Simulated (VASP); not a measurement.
Input of a VASP 6.6.1 run:

Contents of INCAR:

```
PREC     = Accurate       # precision mode
ENCUT    = 520            # plane-wave cutoff, eV
EDIFF    = 1E-6           # SCF threshold, eV
ISMEAR   = -1             # smearing method
SIGMA    = 0.1            # smearing width, eV
LREAL    = F              # projectors in reciprocal space
LASPH    = T              # aspherical terms in the spheres
NELM     = 100            # most SCF steps
ALGO     = Normal         # electronic algorithm
ISIF     = 2              # what is computed and relaxed
LWAVE    = F              # write WAVECAR
LCHARG   = T              # write CHGCAR
GGA      = PS             # functional
LELF     = T              # ELF
LVHAR    = T            
NBANDS   = 52             # bands
```

Contents of KPOINTS:

```
Automatic mesh
0
Gamma
  3 3 1
```

POSCAR

```
Cs2RbMg2Cl7
1.0
   -0.0224380000      5.1932850000     -0.0049130000
    5.1908070000     -0.0224380000     -0.0106820000
    2.6120010000      2.5982170000    -13.5491390000
Cl Mg Rb Cs
7 2 1 2
Direct
    0.5278295511      0.4528149494      1.0083037604
    0.6065047333      0.1154474463      0.7847406416
    0.0969363879      0.6519363744      0.8198856597
    0.4092473133      0.9383576686      0.2069211063
    0.8642599645      0.3743226082      0.2057536923
    0.3531793371      0.2874095704      0.3988019254
    0.6925380028      0.7558042426      0.6282429503
    0.3661278076      0.3931607886      0.2086267969
    0.5854332559      0.5309854943      0.8173407018
    0.2044674821      0.1531571091      0.6287156274
    0.7274306208      0.8091494256      0.3945460150
    0.0961464776      0.9889719651      0.9740454677
```

Potentials or basis: VASP PAW PBE potentials, release 64 (Cl, Mg, Rb_sv, Cs_sv).

Command:

```bash
$ cat potpaw_PBE.64/Cl/POTCAR potpaw_PBE.64/Mg/POTCAR potpaw_PBE.64/Rb_sv/POTCAR potpaw_PBE.64/Cs_sv/POTCAR > POTCAR
$ mpirun -np 1 vasp_std > vasp.out
```

Task: What does it give for the largest force?

Result: 1.138 eV/Å.

Task: Predict the band gap on the k mesh.

Result: 3.73 eV, indirect (least direct gap 3.94 eV).

Stress tensor (GPa, compression positive):
```
 0.50  0.23 -0.94
 0.23 -1.74  0.22
-0.94  0.22 -0.89
```

Caveat: the PAW data sets were made with another functional, which shifts forces and pressure a little; spin-orbit coupling is left out, which moves the levels of the heavy elements. A hybrid or GW would open this gap; PBEsol tends to underestimate it.

Timing: the PBEsol single point behind this (12 atoms in its input) took 3.3 min of wall time on one MPI rank of Intel Xeon Platinum 8488C (Sapphire Rapids). The host was shared with other jobs, which can slow a run.
